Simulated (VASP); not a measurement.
Method: LDA (Ceperley-Alder, Perdew-Zunger), VASP's LDA PAW potentials (set 64) (plane waves; VASP 6.6.1).

A VASP calculation is set up with these files.

### KPOINTS
```
Automatic mesh
0
Gamma
6 6 4
0 0 0
```

POSCAR:
```
PbI2
1.0
  2.2308741373  -3.8639874996   0.0000000000
  2.2308741373   3.8639874996   0.0000000000
  0.0000000000   0.0000000000   6.8161076382
Pb I
1 2
direct
  0.0000000000   0.0000000000   0.0000000000
  0.3333330000   0.6666670000   0.2744545269
  0.6666670000   0.3333330000   0.7255454731
```

INCAR:
```
SYSTEM=PbI2
PREC=Accurate; ENCUT=500; LREAL=.False.
LASPH=.True.
EDIFF=1E-6; NELM=100; ALGO=Normal
LMAXMIX=4
ISMEAR=0; SIGMA=0.05
IBRION=2; NSW=40; ISIF=3
EDIFFG=-0.02
LWAVE=.False.; LCHARG=.False.
```

POTCAR, in this order: Pb_d I (LDA.64 set). Program: vasp_std.

Output

**OSZICAR**
```
       N       E                     dE             d eps       ncg     rms          rms(c)
DAV:   1     0.228600904109E+03    0.22860E+03   -0.11760E+04   872   0.135E+03
DAV:   2     0.114184181428E+02   -0.21718E+03   -0.21137E+03  1012   0.323E+02
DAV:   3    -0.950429331675E+01   -0.20923E+02   -0.20715E+02  1112   0.110E+02
DAV:   4    -0.101908336134E+02   -0.68654E+00   -0.68574E+00  1222   0.231E+01
DAV:   5    -0.101990394115E+02   -0.82058E-02   -0.82052E-02  1044   0.237E+00    0.410E+00
DAV:   6    -0.100604632704E+02    0.13858E+00   -0.34237E-01  1112   0.454E+00    0.272E+00
DAV:   7    -0.100506860084E+02    0.97773E-02   -0.13175E-01  1036   0.202E+00    0.903E-01
DAV:   8    -0.100490526754E+02    0.16333E-02   -0.19534E-02   978   0.129E+00    0.206E-01
DAV:   9    -0.100490509092E+02    0.17661E-05   -0.17900E-03   948   0.337E-01    0.641E-02
DAV:  10    -0.100490556977E+02   -0.47885E-05   -0.15441E-04  1024   0.103E-01    0.229E-02
DAV:  11    -0.100490591414E+02   -0.34437E-05   -0.19895E-05  1112   0.274E-02    0.728E-03
DAV:  12    -0.100490582127E+02    0.92871E-06   -0.63790E-06   874   0.197E-02
   1 F= -.10049058E+02 E0= -.10049058E+02  d E =-.100491E+02
```

OUTCAR:
```
------------------------ aborting loop because EDIFF is reached ----------------------------------------
  FORCE on cell =-STRESS in cart. coord.  units (eV):
  Direction    XX          YY          ZZ          XY          YZ          ZX
  --------------------------------------------------------------------------------------
  Total        0.0399580      0.0399580     -0.0295056     -0.0000000     -0.0000000      0.0000000
  in kB        0.5448001      0.5448001     -0.4022882     -0.0000000     -0.0000000      0.0000000
  external PRESSURE =       0.2291040 kB  Pullay stress =       0.0000000 kB
  volume of cell :      117.51
      direct lattice vectors                 reciprocal lattice vectors
     2.230874137 -3.863987500  0.000000000     0.224127391 -0.129400005  0.000000000
     2.230874137  3.863987500  0.000000000     0.224127391  0.129400005  0.000000000
     0.000000000  0.000000000  6.816107638     0.000000000  0.000000000  0.146711298
  FREE ENERGIE OF THE ION-ELECTRON SYSTEM (eV)
  ---------------------------------------------------
  free  energy   TOTEN  =       -10.0490582127 eV

  energy  without entropy=      -10.0490582127  energy(sigma->0) =      -10.04905821

 reached required accuracy - stopping structural energy minimisation
```
(Selected blocks of OUTCAR.)

The compound is PbI2 in the 1T layered structure. It was relaxed first, which changed the volume by -7 %.
